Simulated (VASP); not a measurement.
The system is Mg2TeS.

```xyz
8
Lattice="-3.0100 3.0100 6.0200 3.0100 -3.0100 6.0200 3.0100 3.0100 -6.0200" Properties=species:S:1:pos:R:3 pbc="T T T"
Mg   -1.3244    1.5050    7.5250
Mg    4.3344    1.5050    1.5050
Mg    1.5050    1.3244    4.5150
Mg    1.5050    1.6856   -1.5050
Te    0.0000    3.0100    3.0100
Te    0.0000    0.0000    0.0000
S     3.0100    0.0000    3.0100
S     0.0000    0.0000    6.0200
```

The cell was built by a generator and needn't be a form met in nature.

| Property | Result |
| --- | --- |
| Program | VASP 6.6.1 |
| Task | relaxation of cell and atoms |
| Functional | PBE |
| Potentials or basis | VASP PAW PBE potentials, release 64 (Mg, Te, S) |
| Cutoff | 520 eV |
| k mesh | 3 × 3 × 3 |
| Occupations | gaussian, width 0.15 eV |
| Spin | no spin polarisation |

At the start: pressure 1.8 GPa; volume 27.27 Å³/atom.

Where does the relaxation end?

Over 5 steps the energy falls by 16.7 meV/atom and the volume is 27.97 Å³/atom (+2.5 %); space group I-42d (No. 122, to 0.05 Å).

Step by step:
```csv
step,energy change (eV),largest force (eV/Å),pressure (GPa),volume (Å³)
1,0.0000,0.5993,1.77,218.17
2,-0.0935,0.3392,-0.60,227.81
3,-0.0935,0.3365,-0.46,227.93
4,-0.1185,0.2199,-0.17,226.31
5,-0.1335,0.0280,0.22,223.73
```

Final structure:
```cif
data_structure
_symmetry_space_group_name_H-M 'P 1'
_symmetry_Int_Tables_number 1
_cell_length_a 7.4112
_cell_length_b 7.4112
_cell_length_c 7.4112
_cell_angle_alpha 131.478
_cell_angle_beta 131.478
_cell_angle_gamma 71.055
_cell_volume 223.73
loop_
_atom_site_label
_atom_site_type_symbol
_atom_site_fract_x
_atom_site_fract_y
_atom_site_fract_z
_atom_site_occupancy
Mg1 Mg 0.87500 0.41814 0.04314 1
Mg2 Mg 0.37500 0.83186 0.95686 1
Mg3 Mg 0.58186 0.62500 0.45686 1
Mg4 Mg 0.16814 0.12500 0.54314 1
Te1 Te 0.75000 0.25000 0.50000 1
Te2 Te 0.00000 0.00000 0.00000 1
S1 S 0.25000 0.75000 0.50000 1
S2 S 0.50000 0.50000 0.00000 1
```

Caveat: the k mesh is coarse (spacing up to 0.49 Å⁻¹), so the values aren't converged.

Cost: the PBE cell relaxation behind this (8 atoms in its input) needed 75 s of wall time on one MPI rank of Intel Xeon Platinum 8259CL (Skylake/Cascade Lake). The command was `mpirun -np 1 vasp_std > vasp.out`. The host was shared with other jobs, which can slow a run.
